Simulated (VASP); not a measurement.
Computed with HSE06 screened hybrid, VASP's PBE PAW potentials (set 64) (plane waves; VASP).

Input for VASP

**KPOINTS**
```
Automatic mesh
0
Gamma
1 1 1
0 0 0
```

### INCAR
```
SYSTEM = Zn36NO35
PREC = Normal
ENCUT = 400
EDIFF = 1E-5
NELM = 50
ALGO = Normal
LREAL = Auto
LASPH = .TRUE.
ISMEAR = 0
SIGMA = 0.05
GGA = PE
LMAXMIX = 4
LWAVE = .FALSE.
LCHARG = .FALSE.
NELMIN = 4
ISYM = 0
NELECT = 646.0
HFSCREEN = 0.2
AEXX = 0.25
LHFCALC = .TRUE.
PRECFOCK = Fast
ISIF = 0
```

**POSCAR**
```
Zn36NO35
10.5847750
  0.4659825738  -0.8071056216   0.0000000000
  0.4659825738   0.8071056216   0.0000000000
  0.0000000000   0.0000000000   1.0000000410
Zn O N
36 35 1
Direct
  0.2235653818   0.1118915231   0.2505160881
  0.1110724901   0.2222457906   0.0011796079
  0.2219096737   0.1112069565   0.7510638759
  0.1110038013   0.2220929453   0.5004526958
  0.2235743477   0.4450285931   0.2503337639
  0.1111492445   0.5555531144   0.0008754883
  0.2220696477   0.4440595542   0.7509145856
  0.1116996467   0.5558382490   0.5012002840
  0.2223034505   0.7778250297   0.2504829067
  0.1110856749   0.8888736544   0.0010544899
  0.2222216700   0.7777980487   0.7511512227
  0.1113877946   0.8888288698   0.5012699610
  0.5548794101   0.1116637010   0.2505715905
  0.4448267097   0.2229403684   0.9996571808
  0.5557983730   0.1110978238   0.7509540886
  0.4471148531   0.2272052627   0.5006455176
  0.5559724845   0.4444765426   0.2562862485
  0.4448061927   0.5552439382   0.9998252242
  0.5557249319   0.4444715653   0.7488840879
  0.4469989040   0.5523776334   0.5002509001
  0.5549075680   0.7764766576   0.2505077399
  0.4445585314   0.8889020662   0.0011007084
  0.5557175552   0.7777128546   0.7508897521
  0.4440244443   0.8883508014   0.5013218746
  0.8887382513   0.1110064894   0.2505609200
  0.7777079221   0.2222035885   0.0012653445
  0.8887534924   0.1110480181   0.7509835690
  0.7774527282   0.2223689812   0.5004153971
  0.8884938473   0.4451545010   0.2503866776
  0.7772967132   0.5553438255   0.9994955608
  0.8888765271   0.4441001367   0.7508731419
  0.7729131219   0.5527827146   0.5002404238
  0.8884247506   0.7766932220   0.2504397718
  0.7776291962   0.8887974705   0.0011796128
  0.8888161012   0.7780589260   0.7508650412
  0.7772858977   0.8879954620   0.5004598811
  0.2227272332   0.1106438012   0.4409574320
  0.1113629418   0.2223526993   0.1913668740
  0.2219780056   0.1109720267   0.9404429989
  0.1108907909   0.2221014324   0.6899993101
  0.2226593848   0.4451474850   0.4407747303
  0.1111866335   0.5553972780   0.1910292644
  0.2220885359   0.4443728190   0.9403204051
  0.1113154627   0.5557183602   0.6902412734
  0.2222006959   0.7777142100   0.4405221053
  0.1111248021   0.8891418333   0.1911697838
  0.2223197341   0.7778390392   0.9406754604
  0.1112048315   0.8888799854   0.6902579056
  0.5543850278   0.1101810576   0.4409704054
  0.4446753124   0.2225177545   0.1885317539
  0.5556160540   0.1108871878   0.9403340008
  0.4436379894   0.2206775238   0.6909131615
  0.4447275945   0.5554046708   0.1885953546
  0.5556347003   0.4445170802   0.9381004665
  0.4437351969   0.5561003322   0.6905958980
  0.5543409501   0.7768764525   0.4408645195
  0.4447305274   0.8889852076   0.1911408464
  0.5555733328   0.7779225471   0.9402559020
  0.4443332335   0.8887176623   0.6903384063
  0.8885683972   0.1107365558   0.4406319913
  0.7775496610   0.2224322062   0.1914227606
  0.8888109326   0.1110548854   0.9406832419
  0.7776906510   0.2221657146   0.6899714059
  0.8898906513   0.4454335629   0.4408325917
  0.7778441094   0.5556172733   0.1883657298
  0.8890748565   0.4442946334   0.9402650925
  0.7793335504   0.5563291943   0.6905802816
  0.8895386608   0.7772067902   0.4408710188
  0.7775069014   0.8884436412   0.1913284134
  0.8890802877   0.7781289375   0.9402532023
  0.7776584692   0.8888478422   0.6899781075
  0.5557645698   0.4441244380   0.4400786797
```

POTCAR, in this order: Zn O N (PBE.64 set). Program: vasp_gam. Read from the step before: WAVECAR.

Question: What will the output report for the largest plane-wave count and the FFT grid (NGX, NGY, NGZ)?

Answer: 
```yaml
largest_plane_wave_count: 8073
FFT grid (NGX, NGY, NGZ): 48 × 48 × 54
```

The cell is a supercell with a defect, built from ZnO (wurtzite): N_O, charge +1. The cell's shape comes from a PBE relaxation. The run is not spin-polarised, so no state with unpaired spins was tried.
